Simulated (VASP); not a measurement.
OSZICAR of a VASP run on InN (space group F-43m):

File OSZICAR:
```
       N       E                     dE             d eps       ncg     rms          rms(c)
DAV:   1     0.119314398423E+03    0.11931E+03   -0.80405E+03   265   0.157E+03
DAV:   2    -0.197774192142E+01   -0.12129E+03   -0.11655E+03   270   0.351E+02
DAV:   3    -0.119944016013E+02   -0.10017E+02   -0.99023E+01   335   0.105E+02
DAV:   4    -0.122136920525E+02   -0.21929E+00   -0.21918E+00   288   0.167E+01
DAV:   5    -0.122218409873E+02   -0.81489E-02   -0.81487E-02   339   0.305E+00    0.100E+01
DAV:   6    -0.998354684001E+01    0.22383E+01   -0.80648E+00   390   0.503E+01    0.578E+00
DAV:   7    -0.997416293516E+01    0.93839E-02   -0.52151E-01   260   0.900E+00    0.232E+00
DAV:   8    -0.996549621879E+01    0.86667E-02   -0.74036E-02   310   0.301E+00    0.637E-01
DAV:   9    -0.996357670688E+01    0.19195E-02   -0.85604E-03   392   0.176E+00    0.215E-01
DAV:  10    -0.996423297984E+01   -0.65627E-03   -0.17411E-03   290   0.357E-01    0.842E-02
DAV:  11    -0.996431137629E+01   -0.78396E-04   -0.91284E-05   320   0.942E-02    0.171E-02
DAV:  12    -0.996431365423E+01   -0.22779E-05   -0.28059E-05   285   0.424E-02    0.135E-02
DAV:  13    -0.996431335169E+01    0.30254E-06   -0.18096E-06   257   0.226E-02
   1 F= -.99643134E+01 E0= -.99602651E+01  d E =-.809658E-02
```

Q: Which electronic solver shows in the log?

A: It is blocked Davidson (ALGO = Normal, or the opening steps of other solvers). The INCAR had ALGO = Normal.

Q: Can the final energy be trusted as converged?

A: The run converged. It stopped with EDIFF = 1E-6, NELM = 100 (revPBE GGA, plane waves, VASP's PBE PAW potentials (set 64)).

The structure comes from a computed database's InN entry; how it stands against other phases isn't given here. The cell was not relaxed at this level. The k-mesh is coarse (spacing up to 0.55 per Å, 2π included), so the numbers may not be converged in it. The run is one of a series of settings (SIGMA = 0.2, KPOINTS 4×4×4 Γ-centred mesh shifted by (0.5, 0.5, 0.5) against the base run), some of them coarse on purpose.
